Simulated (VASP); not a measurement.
Given:

```
NbC
1.0
    0.00000     2.21031     2.21031
    2.21031     0.00000     2.21031
    2.21031     2.21031     0.00000
Nb C
1 1
Direct
  0.00000   0.00000   0.00000
  0.50000   0.50000   0.50000
```

All values below come from MS2 meta-GGA, VASP's PBE PAW potentials (set 64) (plane waves; VASP 6.6.1). Numerical set-up: 520 eV cut-off, 14×14×14 Γ-centred mesh, first-order Methfessel-Paxton smearing of 0.10 eV, potentials Nb_sv C.

Problem. Give the stress tensor in GPa (positive for a compressed cell).

Solution. 
```
10.27   0.00   0.00
 0.00  10.27   0.00
 0.00   0.00  10.27
```
The pressure is its mean diagonal, 10.27 GPa.

The compound is NbC in the rock salt structure. This cell is one point of a volume scan, at 0.97 of the reference volume. The electron count is odd and the run is not spin-polarised, which forces a metal.
